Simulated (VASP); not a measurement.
# TeWSe in VASP: single point with PBEsol+D4

Aim: the single point of TeWSe with PBEsol+D4.

All numbers are computed with VASP 6.6.1; they aren't measurements. Logs are shortened: lines on timing, memory, paths and dates and some standing lists are left out, and cuts for length are marked.

## Step 1: The structure

The cell holds a slab with vacuum, 3 atoms: a = 3.411 Å, b = 3.411 Å, c = 25.320 Å, α = 90.00°, β = 90.00°, γ = 120.00°.

The cell was built by a generator and needn't be a form met in nature.

## Step 2: Single point, PBEsol+D4

Input file INCAR:

```
SYSTEM = TeWSe
PREC = Accurate
ENCUT = 520
EDIFF = 1E-6
ISMEAR = 0
SIGMA = 0.04
LREAL = .False.
LASPH = .True.
NELM = 100
ALGO = Fast
ISIF = 2
LWAVE = .False.
LCHARG = .False.
LDIPOL = .True.
IDIPOL = 3
DIPOL = 0.5 0.5 0.630
GGA = PS
IVDW = 13
NBANDS = 20
```

Input file KPOINTS:

```
Automatic mesh
0
Gamma
  12 12 1
  0 0 0
```

Input file POSCAR:

```
TeWSe
1.0
    3.4112733953      0.0000000000      0.0000000000
   -1.7056366976      2.9542494195      0.0000000000
    0.0000000000      0.0000000000     25.3200000000
Se W Te
1 1 1
Direct
    0.3333333333      0.6666666667      0.5633587264
    0.0000000000      0.0000000000      0.6267133820
    0.3333333333      0.6666666667      0.6998261023
```

Potentials or basis: VASP PAW PBE potentials, release 64 (Se, W_sv, Te).

Started as:

```console
cat potpaw_PBE.64/Se/POTCAR potpaw_PBE.64/W_sv/POTCAR potpaw_PBE.64/Te/POTCAR > POTCAR
mpirun -np 1 vasp_std > vasp.out
```

OUTCAR:

```text
SYSTEM = TeWSe
   PREC = Accurate
   ENCUT = 520
   EDIFF = 1E-6
   ISMEAR = 0
   LREAL = .False.
   LASPH = .True.
   NELM = 100
   ISIF = 2
   GGA = PS
   IVDW = 13

 ion  position               nearest neighbor table
   1  0.333  0.667  0.563-   2 2.54   2 2.54   2 2.54
   2  0.000  0.000  0.627-   1 2.54   1 2.54   1 2.54   3 2.70   3 2.70   3 2.70
   3  0.333  0.667  0.700-   2 2.70   2 2.70   2 2.70

  LATTYP: Found a hexagonal cell.
 ALAT       =     3.4112733953
 C/A-ratio  =     7.4224481787

  Lattice vectors:

 A1 = (   3.4112733953,   0.0000000000,   0.0000000000)
 A2 = (  -1.7056366976,   2.9542494195,   0.0000000000)
 A3 = (   0.0000000000,   0.0000000000,  25.3200000000)

Analysis of symmetry for initial positions (statically):
=====================================================================
 Subroutine PRICEL returns:
 Original cell was already a primitive cell.

 Routine SETGRP: Setting up the symmetry group for a
 hexagonal supercell.

 Subroutine GETGRP returns: Found  6 space group operations
 (whereof  6 operations were pure point group operations)
 out of a pool of 24 trial point group operations.

The static configuration has the point symmetry C_3v.

Analysis of symmetry for dynamics (positions and initial velocities):
=====================================================================
 Subroutine PRICEL returns:
 Original cell was already a primitive cell.

 Routine SETGRP: Setting up the symmetry group for a
 hexagonal supercell.

 Subroutine GETGRP returns: Found  6 space group operations
 (whereof  6 operations were pure point group operations)
 out of a pool of 24 trial point group operations.

The dynamic configuration has the point symmetry C_3v.

 Subroutine INISYM returns: Found  6 space group operations
 (whereof  6 operations are pure point group operations),
 and found     1 'primitive' translations

----------------------------------------------------------------------------------------

                                     Primitive cell

  volume of cell :     255.1687

  direct lattice vectors                    reciprocal lattice vectors
     3.411273395  0.000000000  0.000000000     0.293145663  0.169247727  0.000000000
    -1.705636698  2.954249419  0.000000000     0.000000000  0.338495455  0.000000000
     0.000000000  0.000000000 25.320000000     0.000000000  0.000000000  0.039494471

  length of vectors
     3.411273395  3.411273395 25.320000000     0.338495455  0.338495455  0.039494471

  position of ions in fractional coordinates (direct lattice)
     0.333333333  0.666666667  0.563358726
     0.000000000  0.000000000  0.626713382
     0.333333333  0.666666667  0.699826102

  ion indices of the primitive-cell ions
   primitive index   ion index
                 1           1
                 2           2
                 3           3

----------------------------------------------------------------------------------------

 KPOINTS: Automatic mesh

Automatic generation of k-mesh.
 Grid dimensions read from file:
 generate k-points for:   12   12    1

 Generating k-lattice:

  Cartesian coordinates                     Fractional coordinates (reciprocal lattice)
     0.024428805  0.014103977  0.000000000     0.083333333  0.000000000  0.000000000
     0.000000000  0.028207955  0.000000000     0.000000000  0.083333333  0.000000000
     0.000000000  0.000000000  0.039494471     0.000000000  0.000000000  1.000000000

  Length of vectors
     0.028207955  0.028207955  0.039494471

  Shift w.r.t. Gamma in fractional coordinates (k-lattice)
     0.000000000  0.000000000  0.000000000

 Subroutine IBZKPT returns following result:
 ===========================================

 Found     19 irreducible k-points:

 Following reciprocal coordinates:
            Coordinates               Weight
  0.000000  0.000000  0.000000      1.000000
  0.083333  0.000000  0.000000      6.000000
  0.166667  0.000000  0.000000      6.000000
  0.250000 -0.000000  0.000000      6.000000
  0.333333  0.000000  0.000000      6.000000
  0.416667 -0.000000  0.000000      6.000000
[... 11 lines left out ...]
  0.333333  0.250000  0.000000     12.000000
  0.333333  0.333333  0.000000      2.000000
   k-points           NKPTS =     19   k-points in BZ     NKDIM =     19   number of bands    NBANDS=     20
   number of dos      NEDOS =    301   number of ions     NIONS =      3
   total plane-waves  NPLWV = 150528
   dimension x,y,z NGX =    28 NGY =   28 NGZ =  192
   dimension x,y,z NGXF=    56 NGYF=   56 NGZF=  384
   ions per type =               1   1   1
   NGX,Y,Z   is equivalent  to a cutoff of  13.65, 13.65, 12.61 a.u.
   NGXF,Y,Z  is equivalent  to a cutoff of  27.29, 27.29, 25.21 a.u.
 SYSTEM =  TeWSe
   PREC   = accura    normal or accurate (medium, high low for compatibility)
   ISTART =      0    job   : 0-new  1-cont  2-samecut
   ICHARG =      2    charge: 1-file 2-atom 10-const
   ISPIN  =      1    spin polarized calculation?
   LNONCOLLINEAR =      F non collinear calculations
   LSORBIT =      F    spin-orbit coupling
   LASPH  =      T    aspherical Exc in radial PAW
   ENCUT  =  520.0 eV  38.22 Ry    6.18 a.u.   6.34  6.34 47.08*2*pi/ulx,y,z
   NELM   =    100;   NELMIN=  2; NELMDL= -5     # of ELM steps
   EDIFF  = 0.1E-05   stopping-criterion for ELM
   LREAL  =      F    real-space projection
   EDIFFG = 0.1E-04   stopping-criterion for IOM
   NSW    =      0    number of steps for IOM
   IBRION =     -1    ionic relax: 0-MD 1-quasi-New 2-CG
   NFREE  =      0    steps in history (QN), initial steepest desc. (CG)
   ISIF   =      2    stress and relaxation
   ISYM   =      2    0-nonsym 1-usesym 2-fastsym
   POTIM  = 0.5000    time-step for ionic-motion
   TEBEG  =    0.0;   TEEND  =   0.0 temperature during run
   PSTRESS=    0.0 pullay stress
   NELECT =      26.0000    total number of electrons
   NUPDOWN=      -1.0000    fix difference up-down
   EMIN   =  10.00;   EMAX   =-10.00  energy-range for DOS
   EFERMI =   0.00;   METHOD = LEGACY
   ISMEAR =     0;   SIGMA  =   0.04  broadening in eV -4-tet -1-fermi 0-gaus
   EFERMI_NEDOS =   21; number of points for ismear=-14 and -15
   IALGO  =     68    algorithm
   IMIX   =      4    mixing-type and parameters
     AMIX     =   0.40;   BMIX     =  1.00
     AMIX_MAG =   1.60;   BMIX_MAG =  1.00
  volume/ion in A,a.u.               =      85.06       573.99
  Fermi-wavevector in a.u.,A,eV,Ry     =   0.764640  1.444959  7.954970  0.584674
  Thomas-Fermi vector in A             =   1.864586
   LORBIT       =      0    0 simple, 1 ext, 2 COOP (PROOUT), +10 PAW based schemes
   GGA     = PS    functional components
   LHFCALC =     F    Hartree Fock is set to
   AEXX    =    0.0000 exact exchange contribution
   IVDW    =    13    specifies the selected vdW correction
   LEPSILON=     F    determine dielectric tensor
   LRPA    =     F    only Hartree local field effects (RPA)
 non-spin polarized calculation
 RMM-DIIS sequential band-by-band and
 Gauss-broadening in eV      SIGMA  =   0.04
  energy-cutoff  :      520.00
  volume of cell :      255.17
 maximum number of plane-waves:      6919
 NGX is ok and might be reduce to    28
   NGX = 13   NGY = 13   NGZ = 95

 dipolmoment           0.000000      0.000000      0.000005 electrons x Angstroem

 number of electron      26.0000002 magnetization

 dipolmoment           0.000000      0.000000     -0.036562 electrons x Angstroem

 Free energy of the ion-electron system (eV)
  ---------------------------------------------------
  ext. energy  EPLUGINS =         0.00000000
  ---------------------------------------------------
  free energy    TOTEN  =       -22.04350032 eV

  energy without entropy =      -22.04350032  energy(sigma->0) =      -22.04350032

 E-fermi :  -1.5218     XC(G=0):  -3.2838

 val. band max:       -1.8816197218   @ k =   0.3333   0.3333   0.0000
 cond. band min:      -0.5070147823   @ k =   0.3333   0.3333   0.0000
 fundamental gap:      1.3746049395
 Fermi energy:        -1.5217819987

 k-point     1 :       0.0000    0.0000    0.0000
  band No.  band energies     occupation
      1     -75.7285      2.00000
      2     -39.9685      2.00000
      3     -39.8794      2.00000
      4     -39.8794      2.00000
      5     -15.9867      2.00000
      6     -14.4451      2.00000
[... 12 lines left out ...]
     19       2.9261      0.00000
     20       3.2314      0.00000

 k-point     2 :       0.0833    0.0000    0.0000
  band No.  band energies     occupation
      1     -75.7281      2.00000
      2     -39.9664      2.00000
      3     -39.8902      2.00000
      4     -39.8820      2.00000
      5     -15.8957      2.00000
      6     -14.3725      2.00000
[... 12 lines left out ...]
     19       3.1815      0.00000
     20       3.3548      0.00000

 k-point     3 :       0.1667    0.0000    0.0000
  band No.  band energies     occupation
      1     -75.7270      2.00000
      2     -39.9606      2.00000
      3     -39.9194      2.00000
      4     -39.8889      2.00000
      5     -15.6397      2.00000
      6     -14.1557      2.00000
[... 12 lines left out ...]
     19       3.6000      0.00000
     20       3.6728      0.00000

 k-point     4 :       0.2500   -0.0000    0.0000
  band No.  band energies     occupation
      1     -75.7255      2.00000
      2     -39.9592      2.00000
      3     -39.9526      2.00000
      4     -39.8983      2.00000
      5     -15.2717      2.00000
      6     -13.8000      2.00000
[... 314 lines left out ...]
 k-point    18 :       0.3333    0.2500    0.0000
  band No.  band energies     occupation
      1     -75.7219      2.00000
      2     -40.0105      2.00000
      3     -39.9623      2.00000
      4     -39.9341      2.00000
      5     -14.3347      2.00000
      6     -12.3943      2.00000
[... 12 lines left out ...]
     19       4.5483      0.00000
     20       5.9276      0.00000

 k-point    19 :       0.3333    0.3333    0.0000
  band No.  band energies     occupation
      1     -75.7217      2.00000
      2     -39.9988      2.00000
      3     -39.9807      2.00000
      4     -39.9331      2.00000
      5     -14.2805      2.00000
      6     -12.2781      2.00000
[... 12 lines left out ...]
     19       3.9473      0.00000
     20       6.3359      0.00000

------------------------ aborting loop because EDIFF is reached ----------------------------------------

 vacuum level on the upper side and lower side of the slab       (xc-potential included)        -0.329         0.314

  DFT-D4 for vdW energy calculation

  Edisp (eV):   -0.62148

  FORCE on cell =-STRESS in cart. coord.  units (eV):
  Direction    XX          YY          ZZ          XY          YZ          ZX
  --------------------------------------------------------------------------------------
  -------------------------------------------------------------------------------------
  Total      -1.16470    -1.16470     0.19405    -0.00000     0.00000    -0.00000
  in kB      -7.31302    -7.31302     1.21844    -0.00000     0.00000    -0.00000
  external pressure =       -4.47 kB  Pullay stress =        0.00 kB

 VOLUME and BASIS-vectors are now :
 -----------------------------------------------------------------------------
  energy-cutoff  :      520.00
  volume of cell :      255.17
      direct lattice vectors                 reciprocal lattice vectors
     3.411273395  0.000000000  0.000000000     0.293145663  0.169247727  0.000000000
    -1.705636698  2.954249419  0.000000000     0.000000000  0.338495455  0.000000000
     0.000000000  0.000000000 25.320000000     0.000000000  0.000000000  0.039494471

 POSITION                                       TOTAL-FORCE (eV/Angst)
 -----------------------------------------------------------------------------------
     -0.00000      1.96950     14.26424        -0.000000      0.000000     -0.063165
      0.00000      0.00000     15.86838        -0.000000      0.000000      0.010682
     -0.00000      1.96950     17.71960         0.000000     -0.000000      0.052482
 -----------------------------------------------------------------------------------
    total drift:                                0.000000     -0.000000      0.000051

  FREE ENERGIE OF THE ION-ELECTRON SYSTEM (eV)
  ---------------------------------------------------
  free  energy   TOTEN  =       -22.6649831978 eV

  energy  without entropy=      -22.6649831978  energy(sigma->0) =      -22.66498320

 vacuum level on the upper side and lower side of the slab         2.822         3.478
```

It took 2.8 min on 1 thread of Intel Xeon Platinum 8259CL at 2.50GHz (Skylake/Cascade Lake), shared host; peak memory 0.45 GiB.

Results:

```
Free energy                : -22.6650 eV
Largest force              : 0.063 eV/Å
Band gap on the k mesh     : 1.37 eV, direct
Dispersion energy per atom : -0.207 eV
```

Forces on the atoms (eV/Å):
```
Se   0.000  0.000 -0.063
W    0.000  0.000  0.011
Te   0.000  0.000  0.052
```

Levels at points of the mesh, in eV from the valence-band top:
```tsv
k point	band 11	band 12	band 13	band 14	band 15	band 16
(0.00, 0.00, 0.00)	-0.87	-0.87	-0.16	2.95	2.95	3.76
(0.50, 0.00, 0.00)	-1.89	-0.88	-0.58	2.15	2.36	3.24
```

Caveat: the PAW data sets were made with another functional, which shifts forces and pressure a little; spin-orbit coupling is left out, which moves the levels of the heavy elements. PBEsol gaps usually lie below the measured ones, often by a third to a half.
